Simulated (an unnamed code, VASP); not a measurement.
**ZnBr2: VASP beside the unnamed code**

Aim: how closely do two programs agree when they are given the same cell, functional and k mesh? The cell is generated by rule, not measured, and may not be a known phase. The cell is taken from a series of VASP runs on this material, whose earlier steps may have relaxed, scaled or displaced it; both programs get it as it stands.

Calculated with the unnamed code; plane waves, with VASP 6.6.1 beside it; band structure at PBEsol and band structure at PBEsol, spin-orbit coupling.

The structure was built from a prototype and need not be the compound's stable phase.

## (1) The structure

It takes space group Fm-3m (No. 225, cubic). The conventional cell has a = 6.485 Å, b = 6.485 Å, c = 6.485 Å, α = 90.00°, β = 90.00°, γ = 90.00°. Zn has 8 Br at 2.81 Å nearest. Nearest to Br lie 4 Zn at 2.81 Å. Farther neighbours and most contacts between anions are not listed.

As a file:

```xyz
3
Lattice="0.0000 3.2424 3.2424 3.2424 0.0000 3.2424 3.2424 3.2424 0.0000" Properties=species:S:1:pos:R:3 pbc="T T T"
Zn    0.0000    0.0000    0.0000
Br    1.6212    1.6212    1.6212
Br    4.8636    4.8636    4.8636
```

## (2) VASP: band structure, PBEsol

With cell and atoms fixed, the geometry can't cause a difference; cores, projectors, grids and the points listed under the comparison can.

Lines of VASP's logs that name or quote its potential files are left out.

Input file INCAR:

```
SYSTEM = ZnBr2
PREC = Accurate
ENCUT = 400
EDIFF = 1E-06
NELM = 100
ISMEAR = 0
SIGMA = 0.02
LREAL = .FALSE.
ALGO = Normal
GGA = PS
NBANDS = 26
LORBIT = 11
LWAVE = .FALSE.
LCHARG = .FALSE.
KPAR = 4
ISIF = 2
```

Input file POSCAR:

```
ZnBr2
1.0
    0.0000000000      3.2424000000      3.2424000000
    3.2424000000      0.0000000000      3.2424000000
    3.2424000000      3.2424000000      0.0000000000
Zn Br
1 2
Direct
    0.0000000000      0.0000000000      0.0000000000
    0.2500000000      0.2500000000      0.2500000000
    0.7500000000      0.7500000000      0.7500000000
```

Input file KPOINTS:

```
Automatic mesh
0
Gamma
10 10 10
0 0 0
```

Input file KPOINTS_OPT:

```
Line mode
24
Line-mode
Reciprocal
  0.00000000   0.00000000   0.00000000 GAMMA
  0.50000000   0.00000000   0.50000000 X

  0.50000000   0.00000000   0.50000000 X
  0.50000000   0.25000000   0.75000000 W

  0.50000000   0.25000000   0.75000000 W
  0.37500000   0.37500000   0.75000000 K

  0.37500000   0.37500000   0.75000000 K
  0.00000000   0.00000000   0.00000000 GAMMA

  0.00000000   0.00000000   0.00000000 GAMMA
  0.50000000   0.50000000   0.50000000 L

  0.50000000   0.50000000   0.50000000 L
  0.62500000   0.25000000   0.62500000 U

  0.62500000   0.25000000   0.62500000 U
  0.50000000   0.25000000   0.75000000 W

  0.50000000   0.25000000   0.75000000 W
  0.50000000   0.50000000   0.50000000 L

  0.50000000   0.50000000   0.50000000 L
  0.37500000   0.37500000   0.75000000 K

  0.62500000   0.25000000   0.62500000 U
  0.50000000   0.00000000   0.50000000 X
```

Potentials, in the order of the species: Zn and Br (PBE family, release 64).

On the command line:

```bash
mpirun -np 4 vasp_std
```

Numbers of over 12 decimals in the logs are rounded to 6 here.

Log:

```text
[banner, memory and clock lines left out]
running    4 mpi-ranks, on    1 nodes
 distrk:  each k-point on    1 cores,    4 groups
 distr:  one band on    1 cores,    1 groups

 POSCAR found type information on POSCAR ZnBr
 POSCAR found :  2 types and       3 ions
|                                                                             |
|               ----> ADVICE to this user running VASP <----                  |
|                                                                             |
|     You enforced a specific xc type in the INCAR file but a different       |
|     [... a line on the potential file left out ...]
|     I HOPE YOU KNOW WHAT YOU ARE DOING!                                     |
|                                                                             |

 LDA part: xc-table for (Slater+PW92), standard interpolation
 POSCAR, INCAR and KPOINTS ok, starting setup
 FFT: planning ... GRIDC
 FFT: planning ... GRID_SOFT
 FFT: planning ... GRID
 WAVECAR not read
 entering main loop
       N       E                     dE             d eps       ncg     rms          rms(c)
DAV:   1     0.166573938599E+03    0.16657E+03   -0.99814E+03  2444   0.886E+02
DAV:   2     0.102581065176E+02   -0.15632E+03   -0.14403E+03  2650   0.228E+02
DAV:   3    -0.647411914524E+01   -0.16732E+02   -0.16495E+02  3058   0.750E+01
DAV:   4    -0.673089753550E+01   -0.25678E+00   -0.25647E+00  2774   0.972E+00
DAV:   5    -0.673227895574E+01   -0.13814E-02   -0.13813E-02  3076   0.727E-01    0.843E+00
DAV:   6    -0.619082099446E+01    0.54146E+00   -0.67546E-01  2980   0.250E+01    0.562E+00
DAV:   7    -0.613946039297E+01    0.51361E-01   -0.31357E-01  2724   0.317E+00    0.197E+00
DAV:   8    -0.613698818978E+01    0.24722E-02   -0.14076E-02  2870   0.734E-01    0.614E-01
DAV:   9    -0.613655081348E+01    0.43738E-03   -0.17206E-03  2770   0.395E-01    0.664E-02
DAV:  10    -0.613658582502E+01   -0.35012E-04   -0.14224E-04  2780   0.105E-01    0.452E-02
DAV:  11    -0.613660716427E+01   -0.21339E-04   -0.28501E-05  2602   0.252E-02    0.104E-02
DAV:  12    -0.613660686636E+01    0.29790E-06   -0.45618E-07  2512   0.462E-03
   1 F= -.61366069E+01 E0= -.61365910E+01  d E =-.316752E-04
 Start KPOINTS_OPT (optional k-point list driver)
k-point batch [1-47\240]
       N       E                     dE             ncg
DAV:   1     0.346563768209E+04   -0.21843E+05     2446
DAV:   2    -0.372088646936E+04   -0.71865E+04     2542
DAV:   3    -0.450895912561E+04   -0.78807E+03     3126
DAV:   4    -0.452183331176E+04   -0.12874E+02     2730
DAV:   5    -0.452189723690E+04   -0.63925E-01     2948
DAV:   6    -0.452189779418E+04   -0.55728E-03     2770
DAV:   7    -0.452189780032E+04   -0.61347E-05     2602
DAV:   8    -0.452189780065E+04   -0.33227E-06     2006
[...]
k-point batch [236-240\240]
       N       E                     dE             ncg
DAV:   1     0.292591081281E+05   -0.32055E+04      260
DAV:   2     0.284959780789E+05   -0.76313E+03      268
DAV:   3     0.284139508485E+05   -0.82027E+02      326
DAV:   4     0.284126443866E+05   -0.13065E+01      276
DAV:   5     0.284126379158E+05   -0.64708E-02      302
DAV:   6     0.284126378571E+05   -0.58692E-04      280
DAV:   7     0.284126378565E+05   -0.67431E-06      270
```

From OUTCAR (step 2):

```text
ion  position               nearest neighbor table
   1  0.000  0.000  0.000-   3 2.81   3 2.81   3 2.81   2 2.81   3 2.81   2 2.81   2 2.81   2 2.81

  LATTYP: Found a face centered cubic cell.
 ALAT       =     6.4848000000

 Subroutine GETGRP returns: Found 48 space group operations
 (whereof 48 operations were pure point group operations)

The static configuration has the point symmetry O_h .

 Found     47 irreducible k-points:

   k-points           NKPTS =     47   k-points in BZ     NKDIM =     47   number of bands    NBANDS=     26

   dimension x,y,z NGX =    30 NGY =   30 NGZ =   30
   dimension x,y,z NGXF=    60 NGYF=   60 NGZF=   60

   ENCUT  =  400.0 eV  29.40 Ry    5.42 a.u.   7.48  7.48  7.48*2*pi/ulx,y,z

   NELECT =      26.0000    total number of electrons

 k-points in reciprocal lattice and weights: Automatic mesh
   0.00000000  0.00000000  0.00000000       0.001
   0.10000000  0.00000000  0.00000000       0.008
   0.20000000  0.00000000  0.00000000       0.008
   0.30000000  0.00000000  0.00000000       0.008
   0.40000000  0.00000000  0.00000000       0.008
   0.50000000  0.00000000  0.00000000       0.004
   0.10000000  0.10000000  0.00000000       0.006
   0.20000000  0.10000000  0.00000000       0.024
   0.30000000  0.10000000  0.00000000       0.024
[...]
-0.30000000  0.40000000  0.20000000       0.024
  -0.30000000  0.50000000  0.20000000       0.012

 average (electrostatic) potential at core
       1 -36.6560       2 -62.8699       3 -62.8699

 E-fermi :   2.4674

 k-point     1 :       0.0000    0.0000    0.0000
  band No.  band energies     occupation
    ...
     10      -0.6794      2.00000
     11       1.0637      2.00000
     12       1.0637      2.00000
     13       1.0637      2.00000
     14       2.1605      2.00000
     15       6.1262      0.00000
     16       6.1262      0.00000
     17       6.1262      0.00000
     18       9.6850      0.00000
     19       9.6850      0.00000
    ...

 k-point     2 :       0.1000    0.0000    0.0000
  band No.  band energies     occupation
    ...
      9      -0.6950      2.00000
     10      -0.6950      2.00000
     11       0.4809      2.00000
     12       0.9651      2.00000
     13       0.9651      2.00000
     14       2.8992      0.00000
     15       6.2324      0.00000
     16       6.2924      0.00000
     17       6.2924      0.00000
     18       9.9285      0.00000
    ...

 k-point     3 :       0.2000    0.0000    0.0000
  band No.  band energies     occupation
    ...
      9      -0.7283      2.00000
     10      -0.7283      2.00000
     11      -0.1113      2.00000
     12       0.7127      2.00000
     13       0.7127      2.00000
     14       3.8507      0.00000
     15       6.7509      0.00000
     16       6.7708      0.00000
     17       6.7708      0.00000
     18      10.5954      0.00000
    ...

  Total        1.4704585      1.4704585      1.4704585     -0.0000000      0.0000000      0.0000000
  in kB       34.5568051     34.5568051     34.5568051     -0.0000000      0.0000000      0.0000000
  external PRESSURE =      34.5568051 kB  Pullay stress =       0.0000000 kB

  energy-cutoff  :      400.00
  volume of cell :       68.18
      direct lattice vectors                 reciprocal lattice vectors
     0.000000000  3.242400000  3.242400000    -0.154206760  0.154206760  0.154206760
     3.242400000  0.000000000  3.242400000     0.154206760 -0.154206760  0.154206760
     3.242400000  3.242400000  0.000000000     0.154206760  0.154206760 -0.154206760

 POSITION                                       TOTAL-FORCE (eV/Angst)
 -----------------------------------------------------------------------------------
      0.00000      0.00000      0.00000        -0.000000      0.000000      0.000000
      1.62120      1.62120      1.62120        -0.000000     -0.000000     -0.000000
      4.86360      4.86360      4.86360         0.000000     -0.000000      0.000000
 -----------------------------------------------------------------------------------
    total drift:                                0.000000     -0.000000     -0.000000

  FREE ENERGIE OF THE ION-ELECTRON SYSTEM (eV)
  ---------------------------------------------------
  free  energy   TOTEN  =        -6.1366068664 eV

  energy  without entropy=       -6.1365751911  energy(sigma->0) =       -6.13659103

 total charge
# of ion       s       p       d       tot
------------------------------------------
    1        0.396   0.256   9.808  10.461
    2        1.623   3.213   0.022   4.858
    3        1.623   3.213   0.022   4.858
--------------------------------------------------
tot          3.642   6.682   9.853  20.177

[... 3 further parts left out ...]
```

The run ends at a pressure of 3.46 GPa.

## (3) the unnamed code: band structure, PBEsol

The unnamed code runs on its default PAW (the set named soft_2) files.

The same cell, functional, mesh and smearing now go to the unnamed code, which takes its cutoff from its data sets.

Input file input.yaml:

```yaml
crystal:
  lattice:
    - [0.0, 3.2424, 3.2424]
    - [3.2424, 0.0, 3.2424]
    - [3.2424, 3.2424, 0.0]
  atoms:
    - { symbol: Zn, position: [0.0, 0.0, 0.0] }
    - { symbol: Br, position: [0.25, 0.25, 0.25] }
    - { symbol: Br, position: [0.75, 0.75, 0.75] }
hamiltonian:
  xc: pbesol
  pseudopotentials: { kind: paw }
kpoints:
  mp_grid: { grid: [10, 10, 10] }
  band_path:
    path:
      - [0.0, 0.0, 0.0]
      - [0.17391, 0.0, 0.17391]
      - [0.34783, 0.0, 0.34783]
      - [0.5, 0.0, 0.5]
      - [0.5, 0.08696, 0.58696]
      - [0.5, 0.18478, 0.68478]
      - [0.49457, 0.25543, 0.75]
      - [0.45109, 0.29891, 0.75]
      - [0.40761, 0.34239, 0.75]
      - [0.34239, 0.34239, 0.68478]
      - [0.21196, 0.21196, 0.42391]
      - [0.08152, 0.08152, 0.16304]
      - [0.04348, 0.04348, 0.04348]
      - [0.23913, 0.23913, 0.23913]
      - [0.41304, 0.41304, 0.41304]
      - [0.5163, 0.46739, 0.5163]
      - [0.55978, 0.38043, 0.55978]
      - [0.6087, 0.28261, 0.6087]
      - [0.60326, 0.25, 0.64674]
      - [0.55978, 0.25, 0.69022]
      - [0.5163, 0.25, 0.7337]
      - [0.5, 0.30435, 0.69565]
      - [0.5, 0.3913, 0.6087]
      - [0.5, 0.47826, 0.52174]
      - [0.47283, 0.47283, 0.55435]
      - [0.42391, 0.42391, 0.65217]
      - [0.38043, 0.38043, 0.73913]
      - [0.59239, 0.18478, 0.59239]
      - [0.54891, 0.09783, 0.54891]
      - [0.5, 0.0, 0.5]
    npoints: 1
scf:
  occupations: { method: gaussian, width: 0.02 }
  n_extra_bands: 7
output:
  forces: true
  stress: true
  eigenvalues: true
```

On the command line:

```bash
dft run input.yaml --threads 2 --pin off --max-ram 4608MiB --backend cpu --events-out ev --progress --plain --runs-dir out
```

Log:

```text
scf.n_extra_bands = 7 over 13 filled bands (N_el = 26.0): the run solves 20 bands
Engine: dft, aarch64-unknown-linux-gnu
Pseudopotentials: kind: paw
Pseudopotential: Zn, paw, valence charge 12, recommended cutoff 420 eV (normal), Zn.paw
Pseudopotential: Br, paw, valence charge 7, recommended cutoff 420 eV (normal), Br.paw
Functional definition: PBEsol
  exchange = pbesol_x
  correlation = pbesol_c
Crystal: 3 atoms, lattice volume = 68.176 Å³
Basis set: ecut = 420 eV, 1363 PW (Γ), exchange–correlation on 64×64×64 points (8 copies of the dense FFT grid, shifted against one another)
Bands: 20, of which v1, the nominal top of the filled ones, is band 13 counted from 1 (12 counted from 0)
Symmetry: 48 space group operations
Space group: Fm-3m (ITA 225), of the structure as read, at distance tolerance 4.1e-5 Å
k-points: 47 of 1000
Non-local potential: Zn, projectors of the file, l = 0: 2, l = 1: 2, l = 2: 3, l = 3: 1
Non-local potential: Br, projectors of the file, l = 0: 2, l = 1: 2, l = 2: 2
PAW form: soft (Blöchl's): semilocal exchange-correlation on the pseudo side does not see the compensation charge
PAW frozen core: Zn, regenerated for the run's functional, and the local potential with it (the file was generated under x = pbe(κ = 0.804, μ = 0.219515), c = pbe(β = 0.066725))
PAW frozen core: Br, regenerated for the run's functional, and the local potential with it (the file was generated under x = pbe(κ = 0.804, μ = 0.219515), c = pbe(β = 0.066725))
PAW one-centre angular grid: Zn, 590 points (default); XC on 64 Gauss nodes
PAW one-centre angular grid: Br, 110 points (default); XC on 64 Gauss nodes
Initial density: superposition of atomic densities (neutral atoms: chi_scale 0, normalization atom), corrected by the library's trained network
Initial wavefunctions: pseudopotential atomic-orbital guess
Functional: x = pbesol(κ = 0.804, μ = 0.123457), c = pbesol(β = 0.046)
SCF iter   1: F=—  HF=-8754.711554 eV  |F-HF|=—  |Δ(HF+E_count)|=         —  Δρ=1.47e-3  dr2=6.05e-4  ethr=1.77e-3  ⟨swp⟩=6.8  Hψ=4982  notcnv=0
preconditioner: auto → none  [insulator: Δε(μ)=0.450 eV  Ē_g=13.099 eV  σ=0.020 eV  W_gap=0.67  n_scr=14 (ndim 8)  ℏωp=22.9 eV  f_vac=0.042  D(μ)=0.16/eV (n_scr^D=0)  ε∞_Penn≈4.1]
SCF iter   2: F=—  HF=-8754.710992 eV  |F-HF|=—  |Δ(HF+E_count)|=   5.62e-4  Δρ=7.05e-4  dr2=2.69e-4  ethr=2.33e-6  ⟨swp⟩=3.1  Hψ=2564  notcnv=0  defer=94
SCF iter   3: F=—  HF=-8754.711046 eV  |F-HF|=—  |Δ(HF+E_count)|=   5.39e-5  Δρ=3.55e-4  dr2=3.86e-5  ethr=1.03e-6  ⟨swp⟩=2.5  Hψ=1508  notcnv=0  defer=94
SCF iter   4: F=—  HF=-8754.711088 eV  |F-HF|=—  |Δ(HF+E_count)|=   4.24e-5  Δρ=1.72e-4  dr2=1.57e-5  ethr=1.48e-7  ⟨swp⟩=2.0  Hψ=1342  notcnv=0  defer=94
SCF iter   5: F=—  HF=-8754.711091 eV  |F-HF|=—  |Δ(HF+E_count)|=   2.61e-6  Δρ=6.72e-5  dr2=1.42e-6  ethr=6.06e-8  ⟨swp⟩=2.1  Hψ=1296  notcnv=0  defer=94
SCF iter   6: F=—  HF=-8754.711091 eV  |F-HF|=—  |Δ(HF+E_count)|=   5.47e-7  Δρ=2.01e-5  dr2=1.46e-7  ethr=5.48e-9  ⟨swp⟩=2.5  Hψ=1541  notcnv=0  defer=94
SCF iter   7: F=-8754.711091 eV  HF=-8754.711091 eV  |F-HF|=1.27e-8  |Δ(HF+E_count)|=   4.60e-8  Δρ=6.00e-6  dr2=1.28e-8  ethr=3.85e-10  ⟨swp⟩=9.4  Hψ=4574  notcnv=0
SCF 1 converged in 7 iterations: F = -8754.711091 eV  dr2 = 1.28e-8
  greatest PAW one-centre occupation: 0.988 electrons in one spin orbital (limit 2), on the Zn atom at site 0 (counted from 0), in its partial waves of l = 2
NSCF: frozen V_eff on 30 k-points
SCF converged after 7 iterations
Free energy (F): -8754.711091 eV
Harris-Foulkes:  -8754.711091 eV  (|F-HF|=1.27e-8)
Internal energy: -8754.711059 eV  (E = F + TS)
E sigma→0 (E₀):  -8754.711075 eV
Entropy (-TS):   -0.000032 eV (-0.011 meV/atom)
Fermi energy:    6.105765 eV
--- Per-component energies (eV) ---
  E_band       = -4.440104
  E_kinetic    = 399.627439
  E_local      = -2338.297025  (includes V_loc(G=0)·N_el)
  E_nonlocal   = 762.694265
  E_hartree    = 929.737505
  E_xc         = -657.296947
  E_vxc        = -258.460960  (∫ρ·V_xc dr)
  E_paw        = -6202.552735  (= ΣΔE_a)
  E_vpaw       = -429.473430  (= ΣTr[D̂ρ^β])
  E_aug_tail   = -0.000330  (compensation charges beyond the density's cutoff)
  E_ewald      = -1649.605127
  E_core_change = 0.981896  (= ΣΔE_core)
  E_smearing   = -0.000032  (= −TS)
  E_closure    = 0.000000  (closes the sum)
  Σ components = -8754.711091   (vs F -8754.711091, Δ=0.00e0)
--- Forces (eV/Å), atoms counted from 1 ---
  atom   1  Zn    -0.00000000     0.00000000     0.00000000
  atom   2  Br    -0.00000000     0.00000000     0.00000000
  atom   3  Br     0.00000000    -0.00000000    -0.00000000
  max |Σ_I F_I| component: 5.09e-17 eV/Å
--- Stress (GPa, compression-positive) ---
        3.552889      -0.000000      -0.000000
       -0.000000       3.552889      -0.000000
       -0.000000       0.000000       3.552889
  P = ⅓ Tr σ = 3.5529 GPa (35.529 kbar)
--- Band table (eV; the first three rows and the last of 47) ---
  k-point 0: bands = [... 9 lower, 2.9582, 4.7056, 4.7056, 4.7056, 5.8121, 9.7762, 9.7762, 9.7762, ... 3 higher]
  k-point 1: bands = [... 9 lower, 2.9430, 4.1252, 4.6071, 4.6071, 6.5477, 9.8822, 9.9423, 9.9423, ... 3 higher]
  k-point 2: bands = [... 9 lower, 2.9109, 3.5320, 4.3546, 4.3546, 7.4983, 10.3998, 10.4207, 10.4207, ... 3 higher]
  k-point 46: bands = [... 9 lower, 2.5348, 3.7849, 5.8315, 5.9705, 7.7233, 11.5730, 12.4390, 13.2450, ... 3 higher]
```

Elapsed: 3.1 s, on 2 threads of Arm Neoverse V2, shared host; peak memory 0.35 GiB; 5.8 s of CPU time.

Reading the cycles: dr2 is the Hartree energy of the density residual (eV), the measure of convergence; HF is the Harris–Foulkes estimate of the energy, which meets the free energy F at convergence.

## (4) Side by side

Known differences besides the potentials themselves: the cutoff is 420 eV in the unnamed code and 400 eV in VASP; the unnamed code makes its cores anew for this functional, VASP keeps those of its PBE data sets; VASP leaves aspherical gradient terms in its spheres out (LASPH is not set), the unnamed code keeps them. Total energies have different zeros and are not compared.

Compared:

| quantity | unnamed code | VASP | difference |
| --- | --- | --- | --- |
| pressure (GPa) | 3.55 | 3.46 | +0.10 |

Levels from 3 eV below to 2 eV above the Fermi level differ by 5 meV r.m.s. and 13 meV at most; each VASP level is matched to the nearest of the unnamed code, which flatters the figure a little. The unnamed code's pressure holds a Pulay correction of 0.05 GPa; VASP's holds none.

## (5) What the set-up changes

Further runs change the set-up of one program: the unnamed code's method, potentials or start, or VASP's data sets, cutoff or form of LDA. The table gives the unnamed code less VASP for each quantity, since a change that brings one quantity closer may part another.

| run | pressure (GPa) |
| --- | --- |
| as above | 0.097 |
| unnamed code's all-electron LAPW method | 0.10 |

The further unnamed-code run took 21 s on 2 threads of Arm Neoverse V2, shared host.

[end of part 1 of 2]

[Lines on the potential files, build, host, timing and source positions are cut from VASP's logs without a mark.]

[Logs are printed without paths, hosts, clocks, repeated set-up lines and the standing remarks that a program may print on its own settings, such as how far it seeks lower states.]

[Hosts, paths, dates, database ids (printed as entryN), source tags and the programs' standing remarks are cut or masked in the printed files.]
